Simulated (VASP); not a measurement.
Level of theory: LDA (Ceperley-Alder, Perdew-Zunger), VASP's LDA PAW potentials (set 64) (plane waves; VASP).

The input files of a VASP run:

File POSCAR:
```
Y
1.0
  1.5886995831  -2.7517090616   0.0000000000
  1.5886995831   2.7517090616   0.0000000000
  0.0000000000   0.0000000000   5.0891347959
Y
2
Cart
  1.5886995831   0.9172381883   1.2722836990
  1.5886995831  -0.9172381883   3.8168510969
```

**INCAR**
```
SYSTEM = Y
PREC = Accurate; ENCUT = 500; LREAL = .FALSE.
LASPH = .TRUE.
EDIFF = 1E-6; NELM = 100; ALGO = Normal
LMAXMIX = 4
ISMEAR = 1; SIGMA = 0.1
IBRION = 2; NSW = 40; ISIF = 3
EDIFFG = -0.02; PSTRESS = 200
LWAVE = .FALSE.; LCHARG = .FALSE.
```

File KPOINTS:
```
Automatic mesh
0
gamma
13 13 7
```

POTCAR, in this order: Y_sv (LDA.64 set). Program: vasp_std.

**Question.** Predict the energy per atom (σ→0), band gap (on the k-mesh).

**Answer.** 
energy per atom (σ→0): -6.556 eV/atom
band gap (on the k-mesh): none (metal, semimetal or under 0.01 eV)

### OSZICAR
```
...
       N       E                     dE             d eps       ncg     rms          rms(c)
DAV:   1    -0.131131297647E+02   -0.41081E-02   -0.24558E-03  3580   0.371E-01    0.897E-02
DAV:   2    -0.131130351462E+02    0.94619E-04   -0.21898E-04  3188   0.115E-01    0.320E-02
DAV:   3    -0.131130162640E+02    0.18882E-04   -0.15127E-04  4223   0.700E-02    0.208E-02
DAV:   4    -0.131130199549E+02   -0.36909E-05   -0.45882E-06  2667   0.172E-02    0.107E-02
DAV:   5    -0.131130235902E+02   -0.36354E-05   -0.10211E-05  2818   0.135E-02    0.300E-03
DAV:   6    -0.131130236558E+02   -0.65611E-07   -0.37056E-07  1359   0.459E-03
   3 F= -.75658449E+01 E0= -.75658186E+01  d E =-.267494E-04
```

The compound is Y in the hcp structure. This run relaxes it under an external pressure of 20 GPa, from a cell already close to equilibrium at that pressure, so the volume barely changes (it ends at 22.22 Å³/atom). F and E0 in the last line of the OSZICAR are for the whole cell and include the PV term; the energy per atom above doesn't. Symmetry was kept, so distortions that lower it aren't found.
